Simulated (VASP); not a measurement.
Calculation: PBE GGA, VASP's PBE PAW potentials (set 64) (plane waves; VASP).

VASP ran on this input.

KPOINTS:
```
Automatic mesh
0
Gamma
14 14 2
0 0 0
```

**POSCAR**
```
Ag, (111) planes slid
2.8920670
  1.0000000000   0.0000000000   0.0000000000
 -0.4999998271   0.8660252339   0.0000000000
 -0.1249998703  -0.0721687983   7.3484684138
Ag
9
direct
  0.0000170000   0.0000080000   0.0001000000
  0.6852020000   0.3426010000   0.1112110000
  0.3703870000   0.6851940000   0.2223220000
  1.0555720000   0.0277860000   0.3334330000
  0.7407570000   0.3703790000   0.4445440000
  0.4259430000   0.7129710000   0.5556560000
  1.1111280000   0.0555640000   0.6667670000
  0.7963130000   0.3981560000   0.7778780000
  0.4814980000   0.7407490000   0.8889890000
```

### INCAR
```
EDIFF  =  1E-5
EDIFFG  =  -0.03   # ionic stop
NELM  =  100   # most electronic steps
LWAVE  =  .TRUE.
LMAXMIX  =  4   # l cut-off of mixed one-centre charges
SIGMA  =  0.1   # width (eV)
SYMPREC  =  1E-4
ISMEAR  =  1
IBRION  =  2
LCHARG  =  .FALSE.
NELMIN  =  4
ISIF  =  2   # forces and stress, cell fixed
ALGO  =  Normal   # blocked Davidson
LREAL  =  Auto
SYSTEM  =  Ag, (111) planes slid
GGA  =  PE
ENCUT  =  400
NSW  =  0
PREC  =  Normal
LASPH  =  .TRUE.
```

POTCAR, in this order: Ag (PBE.64 set). Program: vasp_std.

### Question
What will the output report for the number of irreducible k-points (NKPTS), largest plane-wave count, number of space-group operations, FFT grid (NGX, NGY, NGZ)?

### Answer

```
Quantity                                       Result
--------------------------------------  -------------
number of irreducible k-points (NKPTS)            114
largest plane-wave count                         2824
number of space-group operations                    4
FFT grid (NGX, NGY, NGZ)                14 × 14 × 108
```

The cell is a supercell, built from Ag (fcc).
